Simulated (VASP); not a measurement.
A convergence study with VASP on PbO (litharge): one setting is varied, all else stays as given below, so the limit is that of these other settings. The cell's lengths are 1 % over those of the tabulated start and one atom is moved, so it is off equilibrium.

```yaml
crystal:
  lattice:
    - [4.01980, 0.00000, 0.00000]
    - [0.00000, 4.01980, 0.00000]
    - [0.00000, 0.00000, 5.07020]
  atoms:
    - { symbol: Pb, position: [0.50000, 0.00000, 0.76500] }
    - { symbol: Pb, position: [0.00000, 0.50000, 0.23500] }
    - { symbol: O, position: [0.50000, 0.50000, 0.00000] }
    - { symbol: O, position: [0.01507, 0.00000, 0.00000] }
```

Method: PBE GGA, VASP's PBE PAW potentials (set 64) (plane waves; VASP 6.6.1). The tightest run used: 1000 eV cut-off, 6×6×5 Γ-centred mesh, Gaussian smearing of 0.050 eV, potentials Pb_d O.

Unless said otherwise, spin-orbit coupling is left out, though it shifts the bands of the heavy elements here. Gaps are read on the run's mesh, which can miss a band edge.

```tsv
setting	E (eV/atom)	pressure (GPa)	largest force (eV/Å)	gap on the mesh (eV)	plane waves
ENCUT = 250	-5.5229	-37.28	0.434	1.357	764
ENCUT = 300	-5.4288	-16.59	0.341	1.290	988
ENCUT = 350	-5.3858	-5.50	0.408	1.311	1256
ENCUT = 400	-5.3733	-0.25	0.401	1.315	1521
ENCUT = 450	-5.3666	1.68	0.394	1.309	1796
```

Question: These are the cheaper rows. Estimate the results at ENCUT = 1000, and how far the last row shown lies from them.

Answer: 
| quantity | tightest run | last row shown is off by |
|---|---|---|
| E (eV/atom) | -5.3674 | 0.0009 |
| pressure (GPa) | 2.28 | -0.60 |
| largest force (eV/Å) | 0.394 | 0.000 |
| gap on the mesh (eV) | 1.311 | -0.002 |

Left out are rungs that failed or repeat a setting and relaxations that didn't move; long series are thinned to 24 rows.

The compound is PbO in the litharge structure. The cell was not relaxed at this level, it is distorted from the ideal structure.
